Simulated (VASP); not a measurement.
## GW-BSE spectrum of CaO (Lime)

Aim: the optical spectrum of CaO (Lime) with the electron-hole interaction. The cell is of the rock-salt type, one of the forms listed for this formula. The start is a cell from a database of measured crystal structures.

Calculated with VASP 6.6.1; PBE; plane waves and PAW (Ca_sv_GW, O_GW), in the first sound run; inputs show where later runs differ.

## Step 1: The structure

Symmetry: Fm-3m, No. 225, cubic system. The conventional cell has a = 4.813 Å, b = 4.813 Å, c = 4.813 Å, α = 90.00°, β = 90.00°, γ = 90.00°. Nearest to Ca lie 6 O at 2.41 Å. Nearest to O lie 6 Ca at 2.41 Å. Farther neighbours and most contacts between anions are not listed.

Coordinates:

```cif
data_structure
_symmetry_space_group_name_H-M 'Fm-3m'
_symmetry_Int_Tables_number 225
_cell_length_a 4.8130
_cell_length_b 4.8130
_cell_length_c 4.8130
_cell_angle_alpha 90.000
_cell_angle_beta 90.000
_cell_angle_gamma 90.000
_cell_volume 111.49
loop_
_atom_site_label
_atom_site_type_symbol
_atom_site_symmetry_multiplicity
_atom_site_Wyckoff_symbol
_atom_site_fract_x
_atom_site_fract_y
_atom_site_fract_z
_atom_site_occupancy
Ca1 Ca 4 a 0.00000 0.00000 0.00000 1
O1 O 4 b 0.50000 0.00000 0.00000 1
```

## Step 2: Ground state

The orbitals come from a self-consistent PBE run with a tight EDIFF and a narrow smearing. KPOINTS_OPT adds the bands along a path, which shows whether the mesh holds the band edges.

INCAR reads:

```
SYSTEM = CaO
PREC = Accurate
ENCUT = 440
EDIFF = 1E-08
NELM = 100
ISMEAR = 0
SIGMA = 0.01
LREAL = .FALSE.
ALGO = Normal
GGA = PE
NBANDS = 14
LORBIT = 11
LWAVE = .TRUE.
LCHARG = .FALSE.
KPAR = 8
```

POSCAR reads:

```
CaO
1.0
    0.0000000000      2.4065000000      2.4065000000
    2.4065000000      0.0000000000      2.4065000000
    2.4065000000      2.4065000000      0.0000000000
Ca O
1 1
Direct
    0.0000000000      0.0000000000      0.0000000000
    0.5000000000      0.5000000000      0.5000000000
```

KPOINTS reads:

```
Automatic mesh
0
Gamma
4 4 4
0 0 0
```

KPOINTS_OPT reads:

```
Line mode
12
Line-mode
Reciprocal
  0.00000000   0.00000000   0.00000000 GAMMA
  0.50000000   0.00000000   0.50000000 X

  0.50000000   0.00000000   0.50000000 X
  0.50000000   0.25000000   0.75000000 W

  0.50000000   0.25000000   0.75000000 W
  0.37500000   0.37500000   0.75000000 K

  0.37500000   0.37500000   0.75000000 K
  0.00000000   0.00000000   0.00000000 GAMMA

  0.00000000   0.00000000   0.00000000 GAMMA
  0.50000000   0.50000000   0.50000000 L

  0.50000000   0.50000000   0.50000000 L
  0.62500000   0.25000000   0.62500000 U

  0.62500000   0.25000000   0.62500000 U
  0.50000000   0.25000000   0.75000000 W

  0.50000000   0.25000000   0.75000000 W
  0.50000000   0.50000000   0.50000000 L

  0.50000000   0.50000000   0.50000000 L
  0.37500000   0.37500000   0.75000000 K

  0.62500000   0.25000000   0.62500000 U
  0.50000000   0.00000000   0.50000000 X
```

The projector-augmented-wave data sets are Ca_sv_GW and O_GW (PBE family, release 64).

Launch:

```console
$ mpirun -np 8 vasp_std
```

Log:

```text
[banner, memory and clock lines left out]
running    8 mpi-ranks, on    1 nodes
 distrk:  each k-point on    1 cores,    8 groups
 distr:  one band on    1 cores,    1 groups

 POSCAR found type information on POSCAR CaO
 POSCAR found :  2 types and       2 ions
|                                                                             |
|           W    W    AA    RRRRR   N    N  II  N    N   GGGG   !!!           |
|           W    W   A  A   R    R  NN   N  II  NN   N  G    G  !!!           |
|           W    W  A    A  R    R  N N  N  II  N N  N  G       !!!           |
|           W WW W  AAAAAA  RRRRR   N  N N  II  N  N N  G  GGG   !            |
|           WW  WW  A    A  R   R   N   NN  II  N   NN  G    G                |
|           W    W  A    A  R    R  N    N  II  N    N   GGGG   !!!           |
|                                                                             |
|     For optimal performance we recommend to set                             |
|       NCORE = 2 up to number-of-cores-per-socket                            |
|     NCORE specifies how many cores store one orbital (NPAR=cpu/NCORE).      |
|     This setting can greatly improve the performance of VASP for DFT.       |
|     The default, NCORE=1 might be grossly inefficient on modern             |
|     multi-core architectures or massively parallel machines. Do your        |
|     Unfortunately you need to use the default for GW and RPA                |
|     calculations (for HF NCORE is supported but not extensively tested      |
|     yet).                                                                   |
|                                                                             |

 LDA part: xc-table for (Slater+PW92), standard interpolation
 POSCAR, INCAR and KPOINTS ok, starting setup
 FFT: planning ... GRIDC
 FFT: planning ... GRID_SOFT
 FFT: planning ... GRID
 WAVECAR not read
 entering main loop
       N       E                     dE             d eps       ncg     rms          rms(c)
DAV:   1     0.174948991199E+03    0.17495E+03   -0.71102E+03   224   0.107E+03
DAV:   2    -0.582529011536E+01   -0.18077E+03   -0.15968E+03   286   0.458E+02
DAV:   3    -0.214988242309E+02   -0.15674E+02   -0.15238E+02   364   0.139E+02
DAV:   4    -0.218590823977E+02   -0.36026E+00   -0.35990E+00   310   0.196E+01
DAV:   5    -0.218613550523E+02   -0.22727E-02   -0.22717E-02   296   0.145E+00    0.127E+01
DAV:   6    -0.179772938918E+02    0.38841E+01   -0.11144E+01   378   0.443E+01    0.151E+01
DAV:   7    -0.178381830131E+02    0.13911E+00   -0.52885E-01   270   0.931E+00    0.726E+00
DAV:   8    -0.177674569592E+02    0.70726E-01   -0.17522E-01   310   0.589E+00    0.142E+00
DAV:   9    -0.177681915837E+02   -0.73462E-03   -0.11950E-02   358   0.171E+00    0.270E-01
DAV:  10    -0.177680878821E+02    0.10370E-03   -0.45046E-03   272   0.107E+00    0.684E-02
DAV:  11    -0.177680385040E+02    0.49378E-04   -0.27278E-04   290   0.314E-01    0.336E-02
DAV:  12    -0.177680603812E+02   -0.21877E-04   -0.53920E-05   294   0.929E-02    0.263E-02
DAV:  13    -0.177680601103E+02    0.27084E-06   -0.51562E-06   366   0.363E-02    0.223E-02
DAV:  14    -0.177680604295E+02   -0.31913E-06   -0.46141E-07   346   0.119E-02    0.329E-03
DAV:  15    -0.177680607386E+02   -0.30918E-06   -0.63757E-08   236   0.318E-03    0.381E-03
DAV:  16    -0.177680606720E+02    0.66619E-07   -0.30782E-09   172   0.102E-03    0.197E-03
DAV:  17    -0.177680606417E+02    0.30335E-07   -0.14291E-09   118   0.583E-04    0.989E-04
DAV:  18    -0.177680606111E+02    0.30620E-07   -0.19420E-09   130   0.585E-04    0.631E-05
DAV:  19    -0.177680606134E+02   -0.23847E-08   -0.70922E-10   118   0.534E-04
   1 F= -.17768061E+02 E0= -.17768061E+02  d E =-.329643E-39
 Start KPOINTS_OPT (optional k-point list driver)
k-point batch [1-8\120]
       N       E                     dE             ncg
DAV:   1     0.405168451816E+03   -0.83831E+03      224
DAV:   2    -0.996627292842E+03   -0.14018E+04      244
DAV:   3    -0.116462280786E+04   -0.16800E+03      402
DAV:   4    -0.116982338275E+04   -0.52006E+01      288
DAV:   5    -0.116985550443E+04   -0.32122E-01      294
DAV:   6    -0.116985667262E+04   -0.11682E-02      302
DAV:   7    -0.116985668053E+04   -0.79103E-05      306
DAV:   8    -0.116985668075E+04   -0.22121E-06      282
DAV:   9    -0.116985668075E+04   -0.17053E-08      228
[...]
k-point batch [113-120\120]
       N       E                     dE             ncg
DAV:   1     0.334624845445E+03   -0.46895E+04      224
DAV:   2    -0.103867774506E+04   -0.13733E+04      244
DAV:   3    -0.119147601505E+04   -0.15280E+03      386
DAV:   4    -0.119444884876E+04   -0.29728E+01      284
DAV:   5    -0.119451956170E+04   -0.70713E-01      314
DAV:   6    -0.119452165600E+04   -0.20943E-02      318
DAV:   7    -0.119452171086E+04   -0.54867E-04      308
DAV:   8    -0.119452171223E+04   -0.13623E-05      306
DAV:   9    -0.119452171225E+04   -0.26453E-07      308
DAV:  10    -0.119452171225E+04   -0.73123E-09      196
 writing wavefunctions
```

The job ended after 3.8 s (8 MPI ranks of AMD EPYC 9R45, shared host; peak memory 0.94 GiB).

Lines that name or quote the potential files are left out of all logs, and their timing lines are given in words.

From OUTCAR (step 2):

```text
ion  position               nearest neighbor table
   1  0.000  0.000  0.000-   2 2.41   2 2.41   2 2.41   2 2.41   2 2.41   2 2.41
   2  0.500  0.500  0.500-   1 2.41   1 2.41   1 2.41   1 2.41   1 2.41   1 2.41

  LATTYP: Found a face centered cubic cell.
 ALAT       =     4.8130000000

 Subroutine GETGRP returns: Found 48 space group operations
 (whereof 48 operations were pure point group operations)

The static configuration has the point symmetry O_h .

 Found      8 irreducible k-points:

   k-points           NKPTS =      8   k-points in BZ     NKDIM =      8   number of bands    NBANDS=     14

   dimension x,y,z NGX =    24 NGY =   24 NGZ =   24
   dimension x,y,z NGXF=    48 NGYF=   48 NGZF=   48

   ENCUT  =  440.0 eV  32.34 Ry    5.69 a.u.   5.82  5.82  5.82*2*pi/ulx,y,z

   NELECT =      16.0000    total number of electrons

 k-points in reciprocal lattice and weights: Automatic mesh
   0.00000000  0.00000000  0.00000000       0.016
   0.25000000  0.00000000  0.00000000       0.125
   0.50000000  0.00000000  0.00000000       0.062
   0.25000000  0.25000000  0.00000000       0.094
   0.50000000  0.25000000  0.00000000       0.375
  -0.25000000  0.25000000  0.00000000       0.188
   0.50000000  0.50000000  0.00000000       0.047
  -0.25000000  0.50000000  0.25000000       0.094

 average (electrostatic) potential at core
       1 -92.2588       2 -67.9904

 E-fermi :   4.6872

 k-point     1 :       0.0000    0.0000    0.0000
  band No.  band energies     occupation
    ...
      4     -13.8327      2.00000
      5     -10.9170      2.00000
      6       4.5962      2.00000
      7       4.5962      2.00000
      8       4.5962      2.00000
      9       9.2893      0.00000
     10      10.8145      0.00000
     11      10.8145      0.00000
     12      10.8145      0.00000
     13      12.3075      0.00000
    ...

 k-point     2 :       0.2500    0.0000    0.0000
  band No.  band energies     occupation
    ...
      4     -13.8602      2.00000
      5     -10.2654      2.00000
      6       3.0737      2.00000
      7       3.9443      2.00000
      8       3.9443      2.00000
      9      10.8366      0.00000
     10      11.4207      0.00000
     11      11.7621      0.00000
     12      11.7621      0.00000
     13      13.5468      0.00000
    ...

 k-point     3 :       0.5000    0.0000    0.0000
  band No.  band energies     occupation
    ...
      4     -13.8868      2.00000
      5      -9.7521      2.00000
      6       1.9801      2.00000
      7       3.4107      2.00000
      8       3.4107      2.00000
      9      11.6303      0.00000
     10      12.9247      0.00000
     11      12.9247      0.00000
     12      13.0424      0.00000
     13      14.9784      0.00000
    ...

  Total       -0.2938310     -0.2938310     -0.2938310      0.0000000      0.0000000     -0.0000000
  in kB      -16.8896465    -16.8896465    -16.8896465      0.0000000      0.0000000     -0.0000000
  external PRESSURE =     -16.8896465 kB  Pullay stress =       0.0000000 kB

  energy-cutoff  :      440.00
  volume of cell :       27.87
      direct lattice vectors                 reciprocal lattice vectors
     0.000000000  2.406500000  2.406500000    -0.207770621  0.207770621  0.207770621
     2.406500000  0.000000000  2.406500000     0.207770621 -0.207770621  0.207770621
     2.406500000  2.406500000  0.000000000     0.207770621  0.207770621 -0.207770621

 POSITION                                       TOTAL-FORCE (eV/Angst)
 -----------------------------------------------------------------------------------
      0.00000      0.00000      0.00000        -0.000000      0.000000      0.000000
      2.40650      2.40650      2.40650         0.000000     -0.000000     -0.000000
 -----------------------------------------------------------------------------------
    total drift:                                0.000000     -0.000000     -0.000000

  FREE ENERGIE OF THE ION-ELECTRON SYSTEM (eV)
  ---------------------------------------------------
  free  energy   TOTEN  =       -17.7680606134 eV

  energy  without entropy=      -17.7680606134  energy(sigma->0) =      -17.76806061

 total charge
# of ion       s       p       d       tot
------------------------------------------
    1        2.214   5.928   0.330   8.473
    2        1.533   3.414   0.000   4.947
--------------------------------------------------
tot          3.748   9.342   0.330  13.420

[... 3 further parts left out ...]
```

Numbers from this step:

```
free energy (TOTEN)               : -17.77 eV
Fermi energy                      : 4.687 eV
pressure                          : -1.689 GPa
least gap on mesh and path        : 3.647 eV
least direct gap on mesh and path : 4.027 eV
```

The highest empty bands on the path are converged less tightly, to about 0.1 eV. The electronic bands at the labelled points (eV, zero at the valence-band top; v1 is the highest filled band, c1 the lowest empty one):

```csv
point,v3,v2,v1,c1,c2,c3,c4
Γ,0.00,0.00,0.00,4.69,6.22,6.22,6.22
0.45 of the way,-1.59,-0.27,-0.27,4.88,6.37,7.80,7.80
X,-1.31,-0.38,-0.38,3.65,8.01,8.87,9.50
0.45 of the way,-1.28,-0.78,-0.62,4.34,8.22,8.44,9.30
W,-1.27,-1.07,-1.07,6.30,6.30,8.35,9.50
0.45 of the way,-1.30,-1.17,-0.89,5.52,7.23,8.41,9.36
K,-1.33,-1.22,-0.78,5.13,7.97,8.53,9.02
0.45 of the way,-1.91,-0.99,-0.64,6.17,7.17,7.36,8.14
Γ,0.00,0.00,0.00,4.69,6.22,6.22,6.22
0.45 of the way,-1.34,-0.57,-0.57,6.18,6.57,7.02,7.02
L,-2.62,-1.19,-1.19,7.03,8.33,8.33,8.45
0.45 of the way,-2.23,-1.15,-1.08,6.66,7.31,8.48,9.05
U,-1.33,-1.22,-0.78,5.13,7.97,8.53,9.02
0.45 of the way,-1.31,-1.19,-0.86,5.40,7.41,8.44,9.30
W,-1.27,-1.07,-1.07,6.30,6.30,8.35,9.50
0.45 of the way,-1.95,-1.11,-1.03,6.68,6.72,8.81,8.83
L,-2.62,-1.19,-1.19,7.03,8.33,8.33,8.45
0.45 of the way,-2.23,-1.15,-1.08,6.66,7.31,8.48,9.05
K,-1.33,-1.22,-0.78,5.13,7.97,8.53,9.02
jump to U,-1.33,-1.22,-0.78,5.13,7.97,8.53,9.02
0.45 of the way,-1.29,-0.75,-0.53,4.15,8.23,8.82,9.16
X,-1.31,-0.38,-0.38,3.65,8.01,8.87,9.50
```

Of the projections kept (Ca, O), the largest for each band there; the rest of the weight can lie on other orbitals:

```
point      v3      v2      v1       c1       c2       c3       c4
    Γ  O 0.99  O 0.99  O 0.99  Ca 0.78  Ca 1.00  Ca 1.00  Ca 1.00
    X  O 0.88  O 0.96  O 0.96  Ca 1.00  Ca 0.89  Ca 1.00  Ca 1.00
    W  O 0.82  O 0.88  O 0.88  Ca 0.82  Ca 0.82  Ca 0.92  Ca 1.00
    K  O 0.82  O 0.87  O 0.89  Ca 0.86  Ca 0.81  Ca 0.89  Ca 1.00
    Γ  O 0.99  O 0.99  O 0.99  Ca 0.78  Ca 1.00  Ca 1.00  Ca 1.00
    L  O 0.67  O 0.83  O 0.83  Ca 0.68  Ca 0.93  Ca 0.93  Ca 0.64
```

The electronic bands as a text plot (rows in eV, shown from -2.6 to 6.2 only):

```
    6.0 |++ +        ++      +++++++++       +              +
    5.7 |  +           +       +              +  +
    5.3 | + +           ++      +   +          ++            +
    4.9 |+          +            + +
    4.6 |    +                    +                           +
    4.2 |     +    +
    3.8 |      ++++                                            ++
    3.5 |
    3.1 |
    2.7 |
    2.4 |
    2.0 |
    1.6 |
    1.2 |
    0.9 |
    0.5 |
    0.1 |*                       **
   -0.2 |*********             *** ***                          *
   -0.6 | *       **         ****   * *                       ***
   -1.0 |  *        ************     * **   ***********   *****
   -1.3 |   *   **********               ***********  ***********
   -1.7 |    ***              *       *       *     *       *
   -2.1 |                 ****         *    **       *     *
   -2.4 |                               ****          *****
         Γ       X    W  K        Γ      L     U  W     L   K|U X
```

The cell has a gap of 3.65 eV on mesh and path.

## Step 3: Empty bands

The next step needs empty bands that the ground-state run didn't converge, so the Hamiltonian is diagonalised exactly for NBANDS bands, in a single step. LOPTICS writes the k-derivatives of the orbitals (WAVEDER), which give the long-wavelength limit of the screening.

INCAR reads:

```
SYSTEM = CaO
PREC = Accurate
ENCUT = 440
ISMEAR = 0
SIGMA = 0.01
LREAL = .FALSE.
GGA = PE
NBANDS = 64
ALGO = Exact
NELM = 1
LWAVE = .TRUE.
LCHARG = .FALSE.
LOPTICS = .TRUE.
NEDOS = 1000
CSHIFT = 0.1
```

POSCAR is that of step 2.

KPOINTS is that of step 2.

Launch:

```console
$ mpirun -np 8 vasp_std
```

Log:

```text
[banner, memory and clock lines left out]
running    8 mpi-ranks, on    1 nodes
 distrk:  each k-point on    8 cores,    1 groups
 distr:  one band on    1 cores,    8 groups

 POSCAR found type information on POSCAR CaO
 POSCAR found :  2 types and       2 ions
 [... a notice as in an earlier step ...]

 LDA part: xc-table for (Slater+PW92), standard interpolation
 found WAVECAR, reading the header
  number of bands has changed, file:    14 present:    64
  trying to continue reading WAVECAR, but it might fail
 POSCAR, INCAR and KPOINTS ok, starting setup
 FFT: planning ... GRIDC
 FFT: planning ... GRID_SOFT
 FFT: planning ... GRID
 reading WAVECAR
 random initialization beyond band           14
 the WAVECAR file was read successfully
 initial charge from wavefunction
 entering main loop
       N       E                     dE             d eps       ncg     rms          rms(c)
DIA:   1    -0.177680606137E+02   -0.17768E+02    0.00000E+00     0   0.000E+00
   1 F= -.17768061E+02 E0= -.17768061E+02  d E =-.167104E-11
 writing wavefunctions
 optical routines
 imaginary and real dielectric function
 recalculating local potential from charge density
 direction            1
 direction            2
 direction            3
```

It took 1.8 s on 8 MPI ranks; peak memory 0.81 GiB.

From OUTCAR (step 3):

```text
The static configuration has the point symmetry O_h .

 Found      8 irreducible k-points:

   k-points           NKPTS =      8   k-points in BZ     NKDIM =      8   number of bands    NBANDS=     64

   NELECT =      16.0000    total number of electrons

 E-fermi :   4.6397

 k-point     2 :       0.2500    0.0000    0.0000
  band No.  band energies     occupation
    ...
      4     -13.8602      2.00000
      5     -10.2655      2.00000
      6       3.0737      2.00000
      7       3.9443      2.00000
      8       3.9443      2.00000
      9      10.8366      0.00000
     10      11.4207      0.00000
     11      11.7621      0.00000
     12      11.7621      0.00000
     13      13.5468      0.00000
    ...

 k-point     3 :       0.5000    0.0000    0.0000
  band No.  band energies     occupation
    ...
      4     -13.8868      2.00000
      5      -9.7521      2.00000
      6       1.9801      2.00000
      7       3.4106      2.00000
      8       3.4107      2.00000
      9      11.6303      0.00000
     10      12.9247      0.00000
     11      12.9247      0.00000
     12      13.0424      0.00000
     13      14.9784      0.00000
    ...

  Total       -0.2937507     -0.2937507     -0.2937507      0.0000000      0.0000000     -0.0000000
  in kB      -16.8850303    -16.8850303    -16.8850303      0.0000000      0.0000000     -0.0000000
  external PRESSURE =     -16.8850303 kB  Pullay stress =       0.0000000 kB

  FREE ENERGIE OF THE ION-ELECTRON SYSTEM (eV)
  ---------------------------------------------------
  free  energy   TOTEN  =       -17.7680606137 eV

  energy  without entropy=      -17.7680606137  energy(sigma->0) =      -17.76806061

 plasma frequency squared (from intraband transitions) (eV^2)
  --------------------------------------------------------------------------------------
       0.000      -0.000      -0.000
       0.000       0.000      -0.000
      -0.000       0.000       0.000

[... 12 parts as in an earlier step ...]

[... 1 further part left out ...]
```

The gap is read on the k-mesh alone, so it is an upper bound where the band edges lie off the mesh.

A gap read on the k-mesh alone can miss the band edges.

Numbers from this step:

| Property | Result |
| --- | --- |
| gap on the k-mesh | 3.647 eV |
| least direct gap on the k-mesh | 4.027 eV |

WAVECAR now holds 64 bands for 16 electrons. Its independent-particle dielectric tensor has xx, yy, zz = 4.0, 4.0, 4.0 on this mesh, which isn't tested for convergence in mesh or bands and lacks local fields.

(Part 1 of 3 ends here.)

[Lines on the potential files, build, host, timing and source positions are cut from VASP's logs without a mark.]

[Logs are printed without paths, hosts, clocks, repeated set-up lines and the standing remarks that a program may print on its own settings, such as how far it seeks lower states.]

[Hosts, paths, dates, database ids (printed as entryN), source tags and the programs' standing remarks are cut or masked in the printed files.]

[Pressures printed for these runs are not shown converged in the cutoff: they can be off by several GPa and have the wrong sign.]

[In band tables of VASP the shares of atoms and orbitals are scaled to a sum of 1 inside the atoms' spheres.]
